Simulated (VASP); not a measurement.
Computed with PBE GGA, VASP's PBE PAW potentials (set 64) (plane waves; VASP 6.6.1).

The input files of a VASP run:

File KPOINTS:
```
Automatic mesh
0
Gamma
5 4 1
0 0 0
```

**INCAR**
```
# general
SYSTEM = CaF2(110) slab
PREC   = Normal
ENCUT  = 450
LREAL  = Auto
LASPH  = .TRUE.

# electronic loop
EDIFF  = 1E-5
NELM   = 100
NELMIN = 4
ALGO   = Normal

# smearing
ISMEAR = 0
SIGMA  = 0.05

# functional
GGA    = PE

# ions
IBRION = 2
NSW    = 50
ISIF   = 2
EDIFFG = -0.03

# output
LWAVE  = .TRUE.
LCHARG = .FALSE.

# other
LDIPOL = .TRUE.
IDIPOL = 3
DIPOL  = 0.5 0.5 0.5
```

**POSCAR**
```
CaF2(110) slab
1
    3.9035619899     0.0000000000     0.0000000000
    0.0000000000     5.5204703438    -0.0000000000
   -0.0000000000    -0.0000000000    26.8768132878
Ca F
6 12
Direct
  0.0000000000   0.0000000000   0.3184510000
  0.5000000000   0.5000000000   0.3910710000
  0.0000000000   0.0000000000   0.4636900000
  0.5000000000   0.5000000000   0.5363100000
  0.0000000000   0.0000000000   0.6089290000
  0.5000000000   0.5000000000   0.6815490000
  0.5000000000   0.2500000000   0.3184510000
  0.0000000000   0.2500000000   0.3910710000
  0.0000000000   0.7500000000   0.3910710000
  0.5000000000   0.7500000000   0.3184510000
  0.5000000000   0.2500000000   0.4636900000
  0.0000000000   0.2500000000   0.5363100000
  0.0000000000   0.7500000000   0.5363100000
  0.5000000000   0.7500000000   0.4636900000
  0.5000000000   0.2500000000   0.6089290000
  0.0000000000   0.2500000000   0.6815490000
  0.0000000000   0.7500000000   0.6815490000
  0.5000000000   0.7500000000   0.6089290000
```

POTCAR, in this order: Ca_sv F (PBE.64 set). Program: vasp_std.

Output

OSZICAR:
```
...
DAV:   1    -0.102233118556E+03   -0.64104E-01   -0.53322E+01  1548   0.326E+01    0.176E+00
DAV:   2    -0.102389379148E+03   -0.15626E+00   -0.19105E+00  1728   0.556E+00    0.899E-01
DAV:   3    -0.102383350515E+03    0.60286E-02   -0.41146E-02  2352   0.101E+00    0.461E-01
DAV:   4    -0.102380547585E+03    0.28029E-02   -0.12758E-02  2072   0.845E-01    0.131E-01
DAV:   5    -0.102380839868E+03   -0.29228E-03   -0.45987E-03  2024   0.329E-01    0.636E-02
DAV:   6    -0.102381068778E+03   -0.22891E-03   -0.95142E-04  2136   0.122E-01    0.337E-02
DAV:   7    -0.102381192529E+03   -0.12375E-03   -0.22844E-04  1976   0.120E-01    0.209E-02
DAV:   8    -0.102381667472E+03   -0.47494E-03   -0.50124E-04  1760   0.203E-01    0.139E-02
DAV:   9    -0.102381846355E+03   -0.17888E-03   -0.32819E-04  1824   0.712E-02    0.177E-02
DAV:  10    -0.102381963439E+03   -0.11708E-03   -0.92611E-05  1640   0.407E-02    0.133E-02
DAV:  11    -0.102382088731E+03   -0.12529E-03   -0.28287E-05  1250   0.355E-02    0.618E-03
DAV:  12    -0.102382153331E+03   -0.64600E-04   -0.41657E-05  1458   0.266E-02    0.102E-02
DAV:  13    -0.102382179098E+03   -0.25767E-04   -0.85633E-06  1082   0.218E-02    0.374E-03
DAV:  14    -0.102382206166E+03   -0.27068E-04   -0.18693E-05  1184   0.232E-02    0.477E-03
DAV:  15    -0.102382206872E+03   -0.70631E-06   -0.21801E-06  1106   0.644E-03
   2 F= -.10238221E+03 E0= -.10238221E+03  d E =-.213190E+00
       N       E                     dE             d eps       ncg     rms          rms(c)
DAV:   1    -0.102300000522E+03    0.82206E-01   -0.57242E+01  1548   0.334E+01    0.182E+00
DAV:   2    -0.102467852227E+03   -0.16785E+00   -0.20544E+00  1694   0.584E+00    0.919E-01
DAV:   3    -0.102461293907E+03    0.65583E-02   -0.44647E-02  2400   0.107E+00    0.470E-01
DAV:   4    -0.102458283502E+03    0.30104E-02   -0.12917E-02  2144   0.914E-01    0.134E-01
DAV:   5    -0.102458474785E+03   -0.19128E-03   -0.47048E-03  2088   0.380E-01    0.543E-02
DAV:   6    -0.102458692413E+03   -0.21763E-03   -0.80040E-04  2272   0.127E-01    0.276E-02
DAV:   7    -0.102458947456E+03   -0.25504E-03   -0.33518E-04  1784   0.182E-01    0.169E-02
DAV:   8    -0.102459311335E+03   -0.36388E-03   -0.49879E-04  1816   0.157E-01    0.158E-02
DAV:   9    -0.102459497222E+03   -0.18589E-03   -0.18366E-04  1952   0.565E-02    0.111E-02
DAV:  10    -0.102459639421E+03   -0.14220E-03   -0.33841E-05  1288   0.247E-02    0.936E-03
DAV:  11    -0.102459700846E+03   -0.61425E-04   -0.19848E-05  1320   0.243E-02    0.434E-03
DAV:  12    -0.102459737403E+03   -0.36557E-04   -0.97478E-06  1112   0.134E-02    0.604E-03
DAV:  13    -0.102459760313E+03   -0.22910E-04   -0.49616E-06  1136   0.157E-02    0.248E-03
DAV:  14    -0.102459780151E+03   -0.19838E-04   -0.12089E-05  1122   0.205E-02    0.523E-03
DAV:  15    -0.102459780197E+03   -0.46768E-07   -0.26462E-06  1152   0.937E-03
   3 F= -.10245978E+03 E0= -.10245978E+03  d E =-.290764E+00
       N       E                     dE             d eps       ncg     rms          rms(c)
DAV:   1    -0.102468751158E+03   -0.89710E-02   -0.18463E+01  1548   0.196E+01    0.105E+00
DAV:   2    -0.102506435758E+03   -0.37685E-01   -0.52255E-01  1744   0.326E+00    0.488E-01
DAV:   3    -0.102505197898E+03    0.12379E-02   -0.16463E-02  2344   0.552E-01    0.225E-01
DAV:   4    -0.102503838842E+03    0.13591E-02   -0.20021E-03  2160   0.394E-01    0.658E-02
DAV:   5    -0.102503522327E+03    0.31651E-03   -0.11864E-03  2040   0.253E-01    0.288E-02
DAV:   6    -0.102503381048E+03    0.14128E-03   -0.41069E-04  2400   0.166E-01    0.233E-02
DAV:   7    -0.102503319418E+03    0.61631E-04   -0.13606E-04  2000   0.103E-01    0.160E-02
DAV:   8    -0.102503299472E+03    0.19945E-04   -0.57453E-05  1712   0.757E-02    0.619E-03
DAV:   9    -0.102503305992E+03   -0.65195E-05   -0.56301E-05  1696   0.416E-02
   4 F= -.10250331E+03 E0= -.10250331E+03  d E =-.435258E-01
       N       E                     dE             d eps       ncg     rms          rms(c)
DAV:   1    -0.102495060899E+03    0.82386E-02   -0.97922E+00  1548   0.141E+01    0.759E-01
DAV:   2    -0.102514709699E+03   -0.19649E-01   -0.27348E-01  1760   0.235E+00    0.355E-01
DAV:   3    -0.102514049910E+03    0.65979E-03   -0.86919E-03  2320   0.400E-01    0.164E-01
DAV:   4    -0.102513311654E+03    0.73826E-03   -0.93248E-04  2032   0.278E-01    0.469E-02
DAV:   5    -0.102513147355E+03    0.16430E-03   -0.67003E-04  2144   0.180E-01    0.209E-02
DAV:   6    -0.102513062859E+03    0.84496E-04   -0.19180E-04  2248   0.126E-01    0.164E-02
DAV:   7    -0.102513027411E+03    0.35448E-04   -0.78655E-05  1832   0.861E-02    0.110E-02
DAV:   8    -0.102513026004E+03    0.14073E-05   -0.50553E-05  1720   0.471E-02
   5 F= -.10251303E+03 E0= -.10251303E+03  d E =-.532458E-01
       N       E                     dE             d eps       ncg     rms          rms(c)
DAV:   1    -0.102512232082E+03    0.79533E-03   -0.56817E+00  1548   0.110E+01    0.585E-01
DAV:   2    -0.102524547392E+03   -0.12315E-01   -0.16272E-01  1746   0.184E+00    0.273E-01
DAV:   3    -0.102524183722E+03    0.36367E-03   -0.47073E-03  2264   0.285E-01    0.125E-01
DAV:   4    -0.102523932457E+03    0.25127E-03   -0.64837E-04  2058   0.195E-01    0.309E-02
DAV:   5    -0.102523919015E+03    0.13442E-04   -0.31065E-04  2032   0.107E-01    0.152E-02
DAV:   6    -0.102523913376E+03    0.56386E-05   -0.53504E-05  1840   0.376E-02
   6 F= -.10252391E+03 E0= -.10252391E+03  d E =-.108874E-01
       N       E                     dE             d eps       ncg     rms          rms(c)
DAV:   1    -0.102512262194E+03    0.11657E-01   -0.64204E+00  1548   0.117E+01    0.623E-01
DAV:   2    -0.102526381640E+03   -0.14119E-01   -0.18630E-01  1772   0.197E+00    0.289E-01
DAV:   3    -0.102525999067E+03    0.38257E-03   -0.53515E-03  2264   0.311E-01    0.133E-01
DAV:   4    -0.102525715058E+03    0.28401E-03   -0.72571E-04  2120   0.223E-01    0.335E-02
DAV:   5    -0.102525711446E+03    0.36116E-05   -0.39977E-04  2066   0.130E-01    0.167E-02
DAV:   6    -0.102525710446E+03    0.99992E-06   -0.76362E-05  2040   0.504E-02
   7 F= -.10252571E+03 E0= -.10252571E+03  d E =-.126844E-01
       N       E                     dE             d eps       ncg     rms          rms(c)
DAV:   1    -0.102525287709E+03    0.42374E-03   -0.41394E-01  1548   0.299E+00    0.162E-01
DAV:   2    -0.102526206132E+03   -0.91842E-03   -0.12105E-02  1764   0.501E-01    0.767E-02
DAV:   3    -0.102526179543E+03    0.26590E-04   -0.33725E-04  2248   0.753E-02    0.347E-02
DAV:   4    -0.102526168145E+03    0.11398E-04   -0.45613E-05  1574   0.505E-02    0.851E-03
DAV:   5    -0.102526169848E+03   -0.17028E-05   -0.15657E-05  1122   0.249E-02
   8 F= -.10252617E+03 E0= -.10252617E+03  d E =-.131438E-01
       N       E                     dE             d eps       ncg     rms          rms(c)
DAV:   1    -0.102526079780E+03    0.88365E-04   -0.53466E-02  1554   0.108E+00    0.568E-02
DAV:   2    -0.102526198378E+03   -0.11860E-03   -0.15730E-03  1762   0.182E-01    0.256E-02
DAV:   3    -0.102526194388E+03    0.39903E-05   -0.41720E-05  1578   0.304E-02    0.117E-02
DAV:   4    -0.102526192246E+03    0.21423E-05   -0.82046E-06  1084   0.263E-02
   9 F= -.10252619E+03 E0= -.10252619E+03  d E =-.131662E-01
       N       E                     dE             d eps       ncg     rms          rms(c)
DAV:   1    -0.102525984088E+03    0.21030E-03   -0.41047E-01  1548   0.275E+00    0.967E-02
DAV:   2    -0.102526865706E+03   -0.88162E-03   -0.96404E-03  1706   0.419E-01    0.465E-02
DAV:   3    -0.102526845339E+03    0.20366E-04   -0.18916E-04  2416   0.549E-02    0.289E-02
DAV:   4    -0.102526817667E+03    0.27673E-04   -0.63181E-05  1496   0.695E-02    0.669E-03
DAV:   5    -0.102526819534E+03   -0.18672E-05   -0.38889E-05  1568   0.304E-02
  10 F= -.10252682E+03 E0= -.10252682E+03  d E =-.627288E-03
```

File OUTCAR:
```
------------------------ aborting loop because EDIFF is reached ----------------------------------------
  FORCE on cell =-STRESS in cart. coord.  units (eV):
  Direction    XX          YY          ZZ          XY          YZ          ZX
  --------------------------------------------------------------------------------------
  Total       -8.7026265     -2.3286376     -4.1821687      0.0000000      0.0000000      0.0000000
  in kB      -24.0738743     -6.4416564    -11.5690365      0.0000000      0.0000000      0.0000000
  external PRESSURE =     -14.0281891 kB  Pullay stress =       0.0000000 kB
  volume of cell :      579.18
      direct lattice vectors                 reciprocal lattice vectors
     3.903561990  0.000000000  0.000000000     0.256176283  0.000000000  0.000000000
     0.000000000  5.520470344  0.000000000     0.000000000  0.181143986  0.000000000
     0.000000000  0.000000000 26.876813288     0.000000000  0.000000000  0.037206792
 POSITION                                       TOTAL-FORCE (eV/Angst)
 -----------------------------------------------------------------------------------
      0.00000      0.00000      8.72109        -0.000000      0.000000      0.024018
      1.95178      2.76024     10.39863        -0.000000      0.000000      0.012014
      0.00000      0.00000     12.50828        -0.000000      0.000000      0.002266
      1.95178      2.76024     14.36853        -0.000000      0.000000     -0.002266
      0.00000      0.00000     16.47818        -0.000000      0.000000     -0.012014
      1.95178      2.76024     18.15573        -0.000000      0.000000     -0.024018
      1.95178      1.30758      8.53611        -0.000000      0.009403      0.016367
      0.00000      1.38719     10.52051         0.000000     -0.006447      0.012025
      0.00000      4.13328     10.52051        -0.000000      0.006447      0.012025
      1.95178      4.21289      8.53611        -0.000000     -0.009403      0.016367
      1.95178      1.38186     12.44593        -0.000000     -0.011287      0.004241
      0.00000      1.37838     14.43088        -0.000000      0.011287     -0.004241
      0.00000      4.14209     14.43088        -0.000000     -0.011287     -0.004241
      1.95178      4.13861     12.44593        -0.000000      0.011287      0.004241
      1.95178      1.37305     16.35630        -0.000000      0.006447     -0.012025
      3.90356      1.45266     18.34071        -0.000000     -0.009403     -0.016367
      0.00000      4.06781     18.34071        -0.000000      0.009403     -0.016367
      1.95178      4.14742     16.35630        -0.000000     -0.006447     -0.012025
 -----------------------------------------------------------------------------------
    total drift:                                0.000000      0.000000      0.000000
  FREE ENERGIE OF THE ION-ELECTRON SYSTEM (eV)
  ---------------------------------------------------
  free  energy   TOTEN  =      -102.5268195340 eV

  energy  without entropy=     -102.5268195340  energy(sigma->0) =     -102.52681953

 reached required accuracy - stopping structural energy minimisation
```
(Selected blocks of OUTCAR.)

**CONTCAR**
```
CaF2(110) slab
   1.00000000000000
     3.9035619899000000    0.0000000000000000    0.0000000000000000
     0.0000000000000000    5.5204703437999996    0.0000000000000000
     0.0000000000000000    0.0000000000000000   26.8768132878000010
  Ca              F
     6    12
Direct
     0.0000000000000000    0.0000000000000000    0.3244837165628732
     0.5000000000000000    0.5000000000000000    0.3868997760831072
     0.0000000000000000    0.0000000000000000    0.4653930322793589
     0.5000000000000000    0.5000000000000000    0.5346069677206411
     0.0000000000000000    0.0000000000000000    0.6131002239168929
     0.5000000000000000    0.5000000000000000    0.6755162834371267
     0.5000000000000000    0.2368599344048888    0.3176011755340033
     0.0000000000000000    0.2512806131551925    0.3914345023413766
     0.0000000000000000    0.7487193868448077    0.3914345023413766
     0.5000000000000000    0.7631400655951112    0.3176011755340033
     0.5000000000000000    0.2503153383714758    0.4630731535516363
     0.0000000000000000    0.2496846616285242    0.5369268464483636
     0.0000000000000000    0.7503153383714759    0.5369268464483636
     0.5000000000000000    0.7496846616285241    0.4630731535516363
     0.5000000000000000    0.2487193868448075    0.6085654976586233
     1.0000000000000000    0.2631400655951111    0.6823988244659969
     0.0000000000000000    0.7368599344048888    0.6823988244659969
     0.5000000000000000    0.7512806131551923    0.6085654976586233
```

At this cut-off the stress carries a Pulay error, which pulls relaxed volumes low.

The cell is a thin slab with vacuum, built from CaF2 (fluorite): (110) face.
